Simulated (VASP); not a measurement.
VASP runs on LaHg₂ (space group P6/mmm) share one base input (LDA (Ceperley-Alder, Perdew-Zunger), plane waves, VASP's LDA PAW potentials (set 64)) and change the settings named in each case.

**INCAR**
```
! general
SYSTEM  = LaHg2
PREC    = Accurate
ENCUT   = 300   ! plane-wave cut-off (eV)
LREAL   = .FALSE.   ! projection in real space or not
LASPH   = .TRUE.   ! aspherical one-centre terms

! electronic loop
EDIFF   = 1E-6   ! SCF stop (eV)
NELM    = 100   ! most electronic steps
ALGO    = Normal   ! blocked Davidson
LMAXMIX = 6   ! l cut-off of mixed one-centre charges

! smearing
ISMEAR  = 0   ! Gaussian
SIGMA   = 0.272

! ions
ISIF    = 2   ! forces and stress, cell fixed

! output
LWAVE   = .FALSE.
LCHARG  = .FALSE.
```

File POSCAR:
```
LaHg2
1
    5.0648200000     0.0000000000     0.0000000000
   -2.5324100000     4.3862630000     0.0000000000
    0.0000000000     0.0000000000     3.5561000000
La Hg
1 2
Direct
  0.0000000000   0.0000000000   0.0000000000
  0.6666670000   0.3333330000   0.5000000000
  0.3333330000   0.6666670000   0.5000000000
```

**KPOINTS**
```
kpoints
0
gamma
  5 5 6
```

POTCAR, in this order: La Hg (LDA.64 set). Program: vasp_std.

| change | E(σ→0) (eV/atom) | pressure (GPa) | −TS (eV) |
|---|---|---|---|
| base run | -3.1035 | -5.11 | -0.0672 |
| GGA = PS, POTCAR La Hg (PBE.64 set) | -2.7469 | -3.04 | -0.0664 |
| GGA_COMPAT = .FALSE., LNONCOLLINEAR = .TRUE., LSORBIT = .TRUE., MAGMOM = 0.0 0.0 0.0 0.0 0.0 0.0 0.0 0.0 0.0, program vasp_ncl | -3.4239 | -5.77 | -0.0705 |
| KPOINTS 1×1×1 Γ-centred mesh | -2.8351 | -8.49 | -0.4456 |
 Energies of different potentials or functionals have different zeros.  Unless said otherwise, spin-orbit coupling is left out, though it shifts the bands of the heavy elements here. At 300 eV the pressure can carry a Pulay error.

Left out are runs that ran out of time, are held back, or changed the cell or the kind of run, fixed moments of cells without a moment, rows past the twelfth, gaps on odd meshes, pressures of charged cells and columns that move by less than the noise.

The structure comes from a computed database's LaHg2 entry (P6/mmm); how it stands against other phases isn't given here. The cell was not relaxed at this level.
